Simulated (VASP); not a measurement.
# NO on Al(100): which site?, part 7 of 8

Which site of Al(100) does NO prefer, and what does it do to the work function?

VASP 6.6.1, plane waves and PAW; the level of theory is named at each step.

So far. Step 8 (Potential and states with the adsorbate, site ontop): The vacuum level lies 5.12 eV above the Fermi level at the upper face; the two faces differ by 0.88 eV, the step that the slab's dipole of 0.158 e·Å makes.

## (9) Relaxing the adsorbate, site hollow

Level of this step: PBE, spin-polarised, with small moments to start from; plane waves and PAW (Al, N, O) (VASP).

Contents of INCAR:

```
SYSTEM = Al16NO
PREC = Normal
ENCUT = 440
EDIFF = 1E-05
NELM = 120
ISMEAR = 1
SIGMA = 0.15
LREAL = Auto
ALGO = Fast
GGA = PE
NBANDS = 57
ISPIN = 2
MAGMOM = 0 0 0 0 0 0 0 0 0 0 0 0 0 0 0 0 0.6 0.6
LORBIT = 11
LWAVE = .FALSE.
LCHARG = .FALSE.
KPAR = 2
NCORE = 2
LASPH = .TRUE.
IBRION = 2
NSW = 50
ISIF = 2
EDIFFG = -0.03
POTIM = 0.4
MAXMIX = 40
IDIPOL = 3
LDIPOL = .TRUE.
DIPOL = 0.5 0.5 0.523
```

Contents of POSCAR:

```
Al16NO
1.0
    5.7133105993      0.0000000000      0.0000000000
    0.0000000000      5.7133105993      0.0000000000
    0.0000000000      0.0000000000     21.0598810017
Al N O
16 1 1
Selective dynamics
Direct
    0.2500000000      0.2500000000      0.3561273700  F F F
    0.7500000000      0.2500000000      0.3561273700  F F F
    0.2500000000      0.7500000000      0.3561273700  F F F
    0.7500000000      0.7500000000      0.3561273700  F F F
    0.0000000000      0.0000000000      0.4520424600  F F F
    0.5000000000      0.0000000000      0.4520424600  F F F
    0.0000000000      0.5000000000      0.4520424600  F F F
    0.5000000000      0.5000000000      0.4520424600  F F F
    0.2500000000      0.2500000000      0.5437060800  T T T
    0.7500000000      0.2500000000      0.5437060800  T T T
    0.2500000000      0.7500000000      0.5437060800  T T T
    0.7500000000      0.7500000000      0.5437060800  T T T
    0.0000000000      0.0000000000      0.6418615400  T T T
    0.5000000000      0.0000000000      0.6418615400  T T T
    0.0000000000      0.5000000000      0.6418615400  T T T
    0.5000000000      0.5000000000      0.6418615400  T T T
    0.2500000000      0.2500000000      0.6964677300  T T T
    0.2500000000      0.2500000000      0.7515487700  T T T
```

Contents of KPOINTS:

```
Automatic mesh
0
Gamma
4 4 1
0 0 0
```

Potentials, in the order of the species: Al, N and O (PBE family, release 64).

Run with:

```
$ mpirun -np 4 vasp_std
```

Output:

```text
[... set-up lines as in an earlier step ...]
 entering main loop
       N       E                     dE             d eps       ncg     rms          rms(c)
DAV:   1     0.203538666025E+03    0.20354E+03   -0.16928E+04  1376   0.663E+02
DAV:   2    -0.408516320413E+02   -0.24439E+03   -0.22815E+03  1850   0.139E+02
DAV:   3    -0.708909909893E+02   -0.30039E+02   -0.27834E+02  1888   0.443E+01
DAV:   4    -0.723481340446E+02   -0.14571E+01   -0.14321E+01  1720   0.110E+01
[...]
RMM:  24    -0.691630095302E+02   -0.20839E-03   -0.16139E-05  1033   0.778E-03    0.295E-03
RMM:  25    -0.691630565024E+02   -0.46972E-04   -0.55227E-06   969   0.525E-03    0.185E-03
RMM:  26    -0.691630662341E+02   -0.97317E-05   -0.16070E-06   819   0.333E-03
   1 F= -.69163066E+02 E0= -.69163999E+02  d E =-.691631E+02  mag=     0.0009
[... from here on, the cycles between the ionic steps are left out ...]
   2 F= -.67968275E+02 E0= -.67967498E+02  d E =0.119479E+01  mag=     0.0006
   3 F= -.68801114E+02 E0= -.68799669E+02  d E =0.361953E+00  mag=     0.0031
   5 F= -.69456591E+02 E0= -.69456220E+02  d E =-.293525E+00  mag=     0.0038
   7 F= -.69460380E+02 E0= -.69460111E+02  d E =-.363777E-02  mag=    -0.0026
   9 F= -.69474541E+02 E0= -.69474667E+02  d E =-.177979E-01  mag=     0.0009
  11 F= -.69475727E+02 E0= -.69475760E+02  d E =-.118639E-02  mag=     0.0011
  13 F= -.69479721E+02 E0= -.69479565E+02  d E =-.399452E-02  mag=    -0.0031
  15 F= -.69480295E+02 E0= -.69480025E+02  d E =-.456791E-02  mag=    -0.0022
  17 F= -.69480517E+02 E0= -.69480240E+02  d E =-.210971E-03  mag=    -0.0022
  19 F= -.69480914E+02 E0= -.69480554E+02  d E =-.118228E-03  mag=     0.0005
  21 F= -.69481423E+02 E0= -.69480988E+02  d E =-.627286E-03  mag=     0.0003
  23 F= -.69481464E+02 E0= -.69481008E+02  d E =-.667879E-03  mag=     0.0005
  25 F= -.69481532E+02 E0= -.69481087E+02  d E =-.682254E-04  mag=     0.0002
  27 F= -.69481592E+02 E0= -.69481182E+02  d E =-.407270E-04  mag=     0.0001
  28 F= -.69481683E+02 E0= -.69481277E+02  d E =-.131665E-03  mag=     0.0001
[...]
reached required accuracy - stopping structural energy minimisation
```

It took 16 min on 4 MPI ranks of Intel Xeon Platinum 8259CL at 2.50GHz (Skylake/Cascade Lake), shared host; peak memory 1.4 GiB; 62 min of CPU time.

From OUTCAR (step 9):

```text
  Total       -6.7191104     -6.7191104      0.4118186      0.0000000      0.0000000     -0.0000000
  in kB      -15.6599646    -15.6599646      0.9598093      0.0000000      0.0000000     -0.0000000
  external PRESSURE =     -10.1200399 kB  Pullay stress =       0.0000000 kB

 POSITION                                       TOTAL-FORCE (eV/Angst)
 -----------------------------------------------------------------------------------
      1.42833      1.42833      7.50000        -0.000000     -0.000000     -0.017914
      4.28498      1.42833      7.50000        -0.000000     -0.000000      0.019791
      1.42833      4.28498      7.50000        -0.000000     -0.000000      0.019791
      4.28498      4.28498      7.50000        -0.000000     -0.000000     -0.210300
      0.00000      0.00000      9.51996         0.065744      0.065744      0.045446
      2.85666      0.00000      9.51996        -0.065744      0.065744      0.045446
      0.00000      2.85666      9.51996         0.065744     -0.065744      0.045446
      2.85666      2.85666      9.51996        -0.065744     -0.065744      0.045446
      1.42833      1.42833     11.46442        -0.000000     -0.000000     -0.008098
      4.28498      1.42833     11.50912        -0.000000      0.000000     -0.008390
      1.42833      4.28498     11.50912        -0.000000     -0.000000     -0.008390
      4.28498      4.28498     11.43995        -0.000000     -0.000000      0.009091
      5.70535      5.70535     13.58157         0.002367      0.002367     -0.003542
      2.86461      5.70535     13.58157        -0.002367      0.002367     -0.003542
[...]
-----------------------------------------------------------------------------------
    total drift:                                0.000000      0.000000      0.006167

  FREE ENERGIE OF THE ION-ELECTRON SYSTEM (eV)
  ---------------------------------------------------
  free  energy   TOTEN  =       -69.4816833982 eV

  energy  without entropy=      -69.4804640485  energy(sigma->0) =      -69.48127695

 magnetization (x)
# of ion       s       p       d       tot
------------------------------------------
    1        0.000   0.000   0.000   0.000
    2        0.000   0.000   0.000   0.000
    3        0.000   0.000   0.000   0.000
    4       -0.000   0.000   0.000   0.000
    5        0.000   0.000   0.000   0.000
    6        0.000   0.000   0.000   0.000
    7        0.000   0.000   0.000   0.000
    8        0.000   0.000   0.000   0.000
    9       -0.000   0.000   0.000   0.000
   10        0.000   0.000   0.000   0.000
   11        0.000   0.000   0.000   0.000
   12       -0.000  -0.000   0.000  -0.000
   13       -0.000  -0.000   0.000  -0.000
[...]
--------------------------------------------------
tot          0.000   0.000   0.000   0.000

[... 3 parts as in an earlier step ...]

[... 1 further part left out ...]
[key lines of the parts left out:]
E-fermi :   0.3331
```

Relaxation path (22 of 28):

```csv
step,energy less that of the first step (eV),largest force (eV/Å)
1,0.0000,7.1467
2,1.1948,4.8277
4,-0.1098,3.3001
5,-0.2935,0.1510
6,-0.2937,0.1504
7,-0.2973,0.1398
9,-0.3115,0.1563
10,-0.3116,0.5061
11,-0.3127,0.2259
13,-0.3167,0.0738
14,-0.3159,0.2397
15,-0.3172,0.0721
16,-0.3172,0.0598
18,-0.3177,0.1483
19,-0.3178,0.1368
20,-0.3181,0.1063
22,-0.3184,0.0309
23,-0.3184,0.0459
24,-0.3184,0.0343
25,-0.3185,0.0325
27,-0.3185,0.0627
28,-0.3186,0.0254
```

The atoms that moved most (Å):

```csv
atom,dx,dy,dz,length
O18,0.000,0.000,0.078,0.078
Al13,-0.008,-0.008,0.064,0.065
Al15,-0.008,0.008,0.064,0.065
Al14,0.008,-0.008,0.064,0.065
Al16,0.008,0.008,0.064,0.065
Al10,0.000,0.000,0.059,0.059
Al11,0.000,0.000,0.059,0.059
N17,0.000,0.000,-0.026,0.026
```

Final coordinates:

```xyz
18
Lattice="5.7133 0.0000 0.0000 0.0000 5.7133 0.0000 0.0000 0.0000 21.0599" Properties=species:S:1:pos:R:3
Al    1.4283    1.4283    7.5000
Al    4.2850    1.4283    7.5000
Al    1.4283    4.2850    7.5000
Al    4.2850    4.2850    7.5000
Al    0.0000    0.0000    9.5200
Al    2.8567    0.0000    9.5200
Al    0.0000    2.8567    9.5200
Al    2.8567    2.8567    9.5200
Al    1.4283    1.4283   11.4644
Al    4.2850    1.4283   11.5091
Al    1.4283    4.2850   11.5091
Al    4.2850    4.2850   11.4399
Al   -0.0080   -0.0080   13.5816
Al    2.8646   -0.0080   13.5816
Al   -0.0080    2.8646   13.5816
Al    2.8646    2.8646   13.5816
N     1.4283    1.4283   14.6411
O     1.4283    1.4283   15.9056
```

The run ended after 28 ionic steps, 0.319 eV below its first step, once the forces on the free atoms met EDIFFG = -0.03.

## (10) Potential and states with the adsorbate, site hollow

Contents of INCAR:

```
SYSTEM = Al16NO
PREC = Normal
ENCUT = 440
EDIFF = 1E-06
NELM = 120
ISMEAR = 1
SIGMA = 0.15
LREAL = Auto
ALGO = Fast
GGA = PE
NBANDS = 57
ISPIN = 2
MAGMOM = 0 0 0 0 0 0 0 0 0 0 0 0 0 0 0 0 0.6 0.6
LORBIT = 11
LWAVE = .FALSE.
LCHARG = .FALSE.
KPAR = 2
NCORE = 2
LASPH = .TRUE.
IDIPOL = 3
LDIPOL = .TRUE.
DIPOL = 0.5 0.5 0.525
LVHAR = .TRUE.
LVACPOTAV = .TRUE.
NEDOS = 1500
```

Contents of POSCAR:

```
Al16NO
1.0
    5.7133105993      0.0000000000      0.0000000000
    0.0000000000      5.7133105993      0.0000000000
    0.0000000000      0.0000000000     21.0598810017
Al N O
16 1 1
Selective dynamics
Direct
    0.2500000000      0.2500000000      0.3561273700  F F F
    0.7500000000      0.2500000000      0.3561273700  F F F
    0.2500000000      0.7500000000      0.3561273700  F F F
    0.7500000000      0.7500000000      0.3561273700  F F F
    0.0000000000      0.0000000000      0.4520424600  F F F
    0.5000000000      0.0000000000      0.4520424600  F F F
    0.0000000000      0.5000000000      0.4520424600  F F F
    0.5000000000      0.5000000000      0.4520424600  F F F
    0.2500000000      0.2500000000      0.5443723415  T T T
    0.7500000000      0.2500000000      0.5464952205  T T T
    0.2500000000      0.7500000000      0.5464952205  T T T
    0.7500000000      0.7500000000      0.5432103601  T T T
    0.9986072075      0.9986072075      0.6449023818  T T T
    0.5013927925      0.9986072075      0.6449023818  T T T
    0.9986072075      0.5013927925      0.6449023818  T T T
    0.5013927925      0.5013927925      0.6449023818  T T T
    0.2500000000      0.2500000000      0.6952130302  T T T
    0.2500000000      0.2500000000      0.7552554496  T T T
```

KPOINTS is that of step 9.

Run with:

```
$ mpirun -np 4 vasp_std
```

Output:

```text
[... set-up lines as in an earlier step ...]
 entering main loop
       N       E                     dE             d eps       ncg     rms          rms(c)
DAV:   1     0.201642831328E+03    0.20164E+03   -0.16825E+04  1368   0.663E+02
DAV:   2    -0.395606978552E+02   -0.24120E+03   -0.22396E+03  1834   0.138E+02
DAV:   3    -0.713792145005E+02   -0.31819E+02   -0.29221E+02  1871   0.448E+01
DAV:   4    -0.728741235357E+02   -0.14949E+01   -0.14816E+01  1688   0.111E+01
[...]
RMM:  30    -0.694816987430E+02   -0.37019E-05   -0.18770E-07  1065   0.110E-03    0.592E-04
RMM:  31    -0.694817010061E+02   -0.22630E-05   -0.18098E-07  1025   0.962E-04    0.233E-04
RMM:  32    -0.694817015760E+02   -0.56996E-06   -0.62035E-08   807   0.719E-04
 [... a notice as in an earlier step ...]

   1 F= -.69481702E+02 E0= -.69481285E+02  d E =-.125028E-02  mag=     0.0001
```

Elapsed: 2.2 min, on 4 MPI ranks; peak memory 1.4 GiB.

From OUTCAR (step 10):

```text
  Total       -6.6895800     -6.6895800      0.4074679      0.0000000      0.0000000      0.0000000
  in kB      -15.5911393    -15.5911393      0.9496693      0.0000000      0.0000000      0.0000000
  external PRESSURE =     -10.0775364 kB  Pullay stress =       0.0000000 kB

 POSITION                                       TOTAL-FORCE (eV/Angst)
 -----------------------------------------------------------------------------------
      1.42833      1.42833      7.50000         0.000000      0.000000     -0.018455
      4.28498      1.42833      7.50000         0.000000      0.000000      0.019300
      1.42833      4.28498      7.50000         0.000000      0.000000      0.019300
      4.28498      4.28498      7.50000         0.000000      0.000000     -0.210776
      0.00000      0.00000      9.51996         0.065807      0.065807      0.044892
      2.85666      0.00000      9.51996        -0.065807      0.065807      0.044892
      0.00000      2.85666      9.51996         0.065807     -0.065807      0.044892
      2.85666      2.85666      9.51996        -0.065807     -0.065807      0.044892
      1.42833      1.42833     11.46442         0.000000      0.000000     -0.009208
      4.28498      1.42833     11.50912         0.000000      0.000000     -0.009012
      1.42833      4.28498     11.50912         0.000000      0.000000     -0.009012
      4.28498      4.28498     11.43995         0.000000     -0.000000      0.008348
      5.70535      5.70535     13.58157         0.002023      0.002023     -0.003963
      2.86461      5.70535     13.58157        -0.002023      0.002023     -0.003963
[...]
-----------------------------------------------------------------------------------
    total drift:                                0.000000      0.000000      0.015049

  FREE ENERGIE OF THE ION-ELECTRON SYSTEM (eV)
  ---------------------------------------------------
  free  energy   TOTEN  =       -69.4817015760 eV

  energy  without entropy=      -69.4804512965  energy(sigma->0) =      -69.48128482

 magnetization (x)
# of ion       s       p       d       tot
------------------------------------------
    1       -0.000   0.000   0.000   0.000
    2        0.000   0.000   0.000   0.000
    3        0.000   0.000   0.000   0.000
    4       -0.000   0.000   0.000  -0.000
    5        0.000   0.000   0.000   0.000
    6        0.000   0.000   0.000   0.000
    7        0.000   0.000   0.000   0.000
    8        0.000   0.000   0.000   0.000
    9       -0.000  -0.000   0.000  -0.000
   10       -0.000   0.000   0.000  -0.000
   11       -0.000   0.000   0.000  -0.000
   12        0.000   0.000   0.000   0.000
   13       -0.000   0.000   0.000   0.000
[...]
--------------------------------------------------
tot          0.000   0.000   0.000   0.000

[... 2 parts as in an earlier step ...]

[... 1 further part left out ...]
[key lines of the parts left out:]
E-fermi :   0.3278
```

Zero at the Fermi level. Planar average of the electrostatic potential against height:

```csv
height (Å),planar average of the electrostatic potential (eV)
0.0,5.51
0.5,4.89
1.0,4.34
1.5,4.34
2.0,4.34
2.5,4.34
3.0,4.34
3.5,4.34
4.0,4.33
4.5,4.32
5.0,4.25
5.5,4.01
6.0,3.18
6.5,0.595
7.0,-6.98
7.5,-15.1
8.0,-7.33
8.5,-1.98
9.0,-6.98
9.5,-15.1
10.0,-7.85
10.5,-2.28
11.0,-7.82
11.5,-15.1
12.0,-6.89
12.5,-1.53
13.0,-5.71
13.5,-15.0
14.0,-9.42
14.5,-2.31
15.0,1.07
15.5,2.70
16.0,2.90
16.5,4.86
17.0,5.42
17.5,5.49
18.0,5.51
18.5,5.51
19.0,5.51
19.5,5.51
20.0,5.51
20.5,5.51
```

The map of layer states is cut here 0.5 eV above the Fermi level, so it leaves out the states above that.

At the end the adsorbate's closest contact with the slab is N-Al at 2.29 Å, 2.03 Å to the side of the slab's atom, and its lowest atom lies 1.06 Å above the highest atom of the slab.

The vacuum level lies 5.51 eV above the Fermi level at the upper face; the two faces differ by 1.17 eV, the step that the slab's dipole of 0.210 e·Å makes.

VASP counts the dipole in electrons times Å, so a positive number points the physical dipole along −c.

The program found no field-free point at its default tolerance, but its printed level agrees with the flat part of the planar average.

On this mesh the fine structure of the density of states is sampling noise, and high empty states may be cut by the number of bands.

[end of part 7 of 8]

[Lines on the potential files, build, host, timing and source positions are cut from VASP's logs without a mark.]

[Logs are printed without paths, hosts, clocks, repeated set-up lines and the standing remarks that a program may print on its own settings, such as how far it seeks lower states.]

[Hosts, paths, dates, database ids (printed as entryN), source tags and the programs' standing remarks are cut or masked in the printed files.]

[Runs that stopped without an error message from VASP are left out.]

[In band tables of VASP the shares of atoms and orbitals are scaled to a sum of 1 inside the atoms' spheres.]
